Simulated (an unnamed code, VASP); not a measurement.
# W (W wire along [100], 4 atoms a period): VASP beside the unnamed code, part 2 of 2

Aim: how closely do two programs agree when they are given the same cell, functional and k mesh? Of the first pair: The structure shown is the start of the unnamed-code relaxation below; VASP solves that cell, so the two are compared at the walk's first step.

VASP 6.6.1 and the unnamed code.

So far: Set-up; the unnamed code: relaxation, PBE; VASP: single point, PBE, start cell, pair 1.

### Step 3. VASP: single point, PBE, start cell, pair 1 (continued)

Level of this step: PBE; plane waves and PAW (W) (VASP).

Numbers of over 12 decimals in the logs are rounded to 6 here.

From OUTCAR (step 3):

```text
ion  position               nearest neighbor table
   1  0.341  0.500  0.000-   3 2.75   4 2.75   3 2.75   4 2.75   2 3.17
   2  0.659  0.500  0.000-   3 2.75   4 2.75   3 2.75   4 2.75   1 3.17
   3  0.500  0.341  0.500-   1 2.75   2 2.75   1 2.75   2 2.75   4 3.17
   4  0.500  0.659  0.500-   1 2.75   2 2.75   1 2.75   2 2.75   3 3.17

  LATTYP: Found a simple tetragonal cell.
 ALAT       =     9.9700000000
 C/A-ratio  =     0.3179538616

 Subroutine GETGRP returns: Found 16 space group operations
 (whereof  8 operations were pure point group operations)

The static configuration has the point symmetry D_2h.
 The point group associated with its full space group is D_4h.

 Found     14 irreducible k-points:

   k-points           NKPTS =     14   k-points in BZ     NKDIM =     14   number of bands    NBANDS=     18

   dimension x,y,z NGX =    80 NGY =   80 NGZ =   24
   dimension x,y,z NGXF=   160 NGYF=  160 NGZF=   48

   ENCUT  =  520.0 eV  38.22 Ry    6.18 a.u.  18.54 18.54  5.89*2*pi/ulx,y,z

   NELECT =      24.0000    total number of electrons

 k-points in reciprocal lattice and weights: Automatic mesh
   0.00000000  0.00000000  0.00000000       0.038
   0.00000000  0.00000000  0.03846154       0.077
   0.00000000  0.00000000  0.07692308       0.077
   0.00000000  0.00000000  0.11538462       0.077
   0.00000000  0.00000000  0.15384615       0.077
   0.00000000  0.00000000  0.19230769       0.077
   0.00000000  0.00000000  0.23076923       0.077
   0.00000000  0.00000000  0.26923077       0.077
   0.00000000  0.00000000  0.30769231       0.077
[...]
0.00000000  0.00000000  0.46153846       0.077
   0.00000000  0.00000000  0.50000000       0.038

 average (electrostatic) potential at core
       1 -47.2858       2 -47.2858       3 -47.2858       4 -47.2858

 E-fermi :  -1.2163

 k-point     1 :       0.0000    0.0000    0.0000
  band No.  band energies     occupation
    ...
      9      -2.3404      2.00000
     10      -2.1256      2.00000
     11      -1.8820      2.00000
     12      -1.4217      1.96763
     13      -1.4217      1.96763
     14      -1.1282      0.29290
     15      -1.1282      0.29289
     16      -1.0413      0.05863
     17      -0.6312      0.00002
     18      -0.6312      0.00002

 k-point     2 :       0.0000    0.0000    0.0385
  band No.  band energies     occupation
    ...
      9      -2.3363      2.00000
     10      -2.1697      2.00000
     11      -1.7916      1.99998
     12      -1.3707      1.91274
     13      -1.3707      1.91274
     14      -1.1232      0.26862
     15      -1.1232      0.26862
     16      -1.0189      0.03782
     17      -0.6394      0.00002
     18      -0.6394      0.00002

 k-point     3 :       0.0000    0.0000    0.0769
  band No.  band energies     occupation
    ...
      9      -2.3261      2.00000
     10      -2.2890      2.00000
     11      -1.5804      1.99862
     12      -1.2767      1.53922
     13      -1.2766      1.53922
     14      -1.0908      0.15026
     15      -1.0908      0.15025
     16      -0.9526      0.01018
     17      -0.6493      0.00002
     18      -0.6492      0.00002

  Total      -14.3357390    -14.3357390    -17.6344798      0.0000000      0.0000000      0.0000000
  in kB      -72.8922053    -72.8922053    -89.6651451      0.0000000      0.0000000      0.0000000
  external PRESSURE =     -78.4831853 kB  Pullay stress =       0.0000000 kB

  energy-cutoff  :      520.00
  volume of cell :      315.10
      direct lattice vectors                 reciprocal lattice vectors
     9.970000000  0.000000000  0.000000000     0.100300903  0.000000000  0.000000000
     0.000000000  9.970000000  0.000000000     0.000000000  0.100300903  0.000000000
     0.000000000  0.000000000  3.170000000     0.000000000  0.000000000  0.315457413

 POSITION                                       TOTAL-FORCE (eV/Angst)
 -----------------------------------------------------------------------------------
      3.40000      4.98500      0.00000         4.550945      0.000000     -0.000000
      6.57000      4.98500      0.00000        -4.550945      0.000000      0.000000
      4.98500      3.40000      1.58500        -0.000000      4.550945      0.000000
      4.98500      6.57000      1.58500        -0.000000     -4.550945     -0.000000
 -----------------------------------------------------------------------------------
    total drift:                                0.000000      0.000000     -0.000000

  FREE ENERGIE OF THE ION-ELECTRON SYSTEM (eV)
  ---------------------------------------------------
  free  energy   TOTEN  =       -39.7974953807 eV

  energy  without entropy=      -39.7387644464  energy(sigma->0) =      -39.76812991

 total charge
# of ion       s       p       d       tot
------------------------------------------
    1        0.658   0.341   3.917   4.916
    2        0.658   0.341   3.917   4.916
    3        0.658   0.341   3.917   4.916
    4        0.658   0.341   3.917   4.916
--------------------------------------------------
tot          2.631   1.364  15.669  19.664

[... 3 further parts left out ...]
```

### Step 4. Comparison

Known differences besides the potentials themselves: the data sets hold 56 valence electrons in the unnamed code (on its PAW soft_1 files) and 24 in VASP; the cutoff is 420 eV in the unnamed code and 520 eV in VASP. Total energies have different zeros and are not compared.

Forces (eV/Å; atoms numbered as in POSCAR):

```
atom       unnamed x, y, z          VASP x, y, z
  W1   4.285, 0.000, 0.000   4.551, 0.000, 0.000
  W2  -4.285, 0.000, 0.000  -4.551, 0.000, 0.000
  W3   0.000, 4.285, 0.000   0.000, 4.551, 0.000
  W4  0.000, -4.285, 0.000  0.000, -4.551, 0.000
```

The forces differ by 153 meV/Å r.m.s., which is 5.8 % of the r.m.s. force of 2.627 eV/Å (both taken over all components).

### Step 5. The unnamed code: relaxation, PBE

This run makes the geometry at which the two programs are then compared. The cell compared in this pair holds 302.90 Å³, against 315.10 Å³ for the pair before.

The structure compared here is the end of the unnamed-code relaxation.

This is the run of step 2 again, met here at its other cell.

### Step 6. VASP: single point, PBE, cell relaxed in part, pair 2

The same cell, functional, mesh and smearing now go to VASP, with its own data sets.

INCAR

```
SYSTEM = W
PREC = Accurate
ENCUT = 600
EDIFF = 1E-06
NELM = 120
ISMEAR = -1
SIGMA = 0.05
LREAL = .FALSE.
ALGO = Normal
GGA = PE
NBANDS = 18
LASPH = .TRUE.
LORBIT = 11
LWAVE = .FALSE.
LCHARG = .FALSE.
ISIF = 2
GGA_COMPAT = .FALSE.
```

POSCAR

```
W
1.0
    9.9700000000      0.0000000000      0.0000000000
    0.0000000000      9.9700000000      0.0000000000
    0.0000000000      0.0000000000      3.0472790632
W
4
Direct
    0.3552134241      0.5000000000      0.0000000000
    0.6447865759      0.5000000000      0.0000000000
    0.5000000000      0.3552134241      0.5000000000
    0.5000000000      0.6447865759      0.5000000000
```

KPOINTS

```
Automatic mesh
0
Gamma
1 1 26
0 0 0
```

Potentials, in the order of the species: W (PBE family, release 64).

The run is started by

```
mpirun -np 1 vasp_std
```

Log:

```text
[... set-up lines as in an earlier step ...]
 entering main loop
       N       E                     dE             d eps       ncg     rms          rms(c)
DAV:   1     0.120872405805E+03    0.12087E+03   -0.82138E+03   504   0.108E+03
DAV:   2    -0.242841059402E+02   -0.14516E+03   -0.13746E+03   836   0.172E+02
DAV:   3    -0.456558284293E+02   -0.21372E+02   -0.20792E+02   668   0.744E+01
DAV:   4    -0.467889128378E+02   -0.11331E+01   -0.11108E+01   820   0.156E+01
[...]
DAV:  16    -0.418012182379E+02   -0.96374E-05   -0.58498E-06   714   0.102E-02    0.311E-03
DAV:  17    -0.418012200221E+02   -0.17842E-05   -0.27071E-06   490   0.638E-03    0.107E-03
DAV:  18    -0.418012200071E+02    0.14935E-07   -0.28858E-07   450   0.280E-03
   1 F= -.41801220E+02 E0= -.41781681E+02  d E =-.390777E-01
```

OUTCAR, selected parts (step 6):

```text
  Total       -1.3366582     -1.3366582     -1.7643094      0.0000000      0.0000000      0.0000000
  in kB       -7.0701463     -7.0701463     -9.3321729      0.0000000      0.0000000      0.0000000
  external PRESSURE =      -7.8241552 kB  Pullay stress =       0.0000000 kB

 POSITION                                       TOTAL-FORCE (eV/Angst)
 -----------------------------------------------------------------------------------
      3.54148      4.98500      0.00000         0.484791      0.000000      0.000000
      6.42852      4.98500      0.00000        -0.484791     -0.000000      0.000000
      4.98500      3.54148      1.52364        -0.000000      0.484791      0.000000
      4.98500      6.42852      1.52364         0.000000     -0.484791      0.000000
 -----------------------------------------------------------------------------------
    total drift:                               -0.000000     -0.000000     -0.000000

  FREE ENERGIE OF THE ION-ELECTRON SYSTEM (eV)
  ---------------------------------------------------
  free  energy   TOTEN  =       -41.8012200071 eV

  energy  without entropy=      -41.7621423122  energy(sigma->0) =      -41.78168116

[... 1 part as in an earlier step ...]

[... 2 further parts left out ...]
[key lines of the parts left out:]
E-fermi :  -0.9995
```

### Step 7. Differences

What differs besides the data sets and the points named for the pairs above, as far as they apply: the data sets hold 56 valence electrons in the unnamed code (on its PAW soft_1 files) and 24 in VASP; the cutoff is 420 eV in the unnamed code and 600 eV in VASP; the unnamed code's pressure holds a Pulay correction, VASP's none. Total energies have different zeros and are not compared.

The two programs side by side:

```
      quantity  unnamed  VASP  difference
pressure (GPa)    0.03  -0.78       +0.81
```

Forces (eV/Å; atoms numbered as in POSCAR):

```
atom       unnamed x, y, z          VASP x, y, z
  W1  -0.006, 0.000, 0.000   0.485, 0.000, 0.000
  W2   0.006, 0.000, 0.000  -0.485, 0.000, 0.000
  W3  0.000, -0.006, 0.000   0.000, 0.485, 0.000
  W4   0.000, 0.006, 0.000  0.000, -0.485, 0.000
```

The forces differ by 283 meV/Å r.m.s., where the r.m.s. force is 0.003 eV/Å in the unnamed code and 0.280 eV/Å in VASP: the atoms lie near their places of rest in the unnamed code, so a percentage would say little (all taken over all components).

### Step 8. Results

```yaml
r_m_s_force_difference_single_point_pbe_start_cell_pair_1: 5.8 % of the r.m.s. force
r_m_s_force_difference_single_point_pbe_cell_relaxed_in_part_pair_2: 101 % of the r.m.s. force
difference_in_pressure_single_point_pbe_cell_relaxed_in_part_pair_2: 0.81 GPa
```

In words: The r.m.s. force difference is 101 % of the r.m.s. force (single point, PBE, cell relaxed in part, pair 2), beyond the 3 % picked in this series as the mark of a large difference. The data sets hold unlike numbers of valence electrons (56 in the unnamed code and 24 in VASP), so part of the differences may come from the potentials. What causes the difference of the single point, PBE, start cell, pair 1 pair stays open here. What causes the difference of the single point, PBE, cell relaxed in part, pair 2 pair stays open here. Such differences can come from data sets, numerical settings and the points named under the comparisons, not from the functional's error against experiment.

[Lines on the potential files, build, host, timing and source positions are cut from VASP's logs without a mark.]

[Logs are printed without paths, hosts, clocks, repeated set-up lines and the standing remarks that a program may print on its own settings, such as how far it seeks lower states.]

[Hosts, paths, dates, database ids (printed as entryN), source tags and the programs' standing remarks are cut or masked in the printed files.]

[VASP runs that did not converge can be left out without a line of their own.]
